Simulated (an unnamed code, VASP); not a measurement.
**PbBrCl in VASP and in the unnamed code**

```xyz
3
Lattice="4.1808 0.0000 0.0000 -2.0904 3.6206 0.0000 0.0000 0.0000 32.0000" Properties=species:S:1:pos:R:3 pbc="T T T"
Pb    0.0000    0.0000   16.0701
Cl    0.0000    2.4138   17.7505
Br    0.0000    2.4138   14.1794
```

The cell was built by a generator and needn't be a form met in nature.

Alike in both runs: functional PBE; dispersion D3(BJ); k mesh 9 × 9 × 1; occupations gaussian, width 0.1 eV; no spin polarisation.

The unnamed code relaxed the structure, and its values are those at the end. VASP's run is a single point on that final structure, the one shown.

|  | VASP | unnamed code |
| --- | --- | --- |
| version | VASP 6.6.1 | unnamed code |
| potentials or method | VASP PAW PBE potentials, release 64 (Pb_d, Cl, Br) | scalar-relativistic, plane waves, PAW |
| plane-wave cutoff (eV) | 520 | 420 |
| valence electrons in the cell | 28 | 28 |

```tsv
	VASP	unnamed code	unnamed code less VASP
gap on the k mesh at the Fermi level (eV)	3.34	3.33	-0.005
least direct gap on the mesh (eV)	3.40	3.40	-0.004
```

With one functional, cell and mesh, what is left measures potentials, basis and numerics.

Caveats: spin-orbit coupling is left out, which as a rule narrows the gap of such compounds by several tenths of an eV.
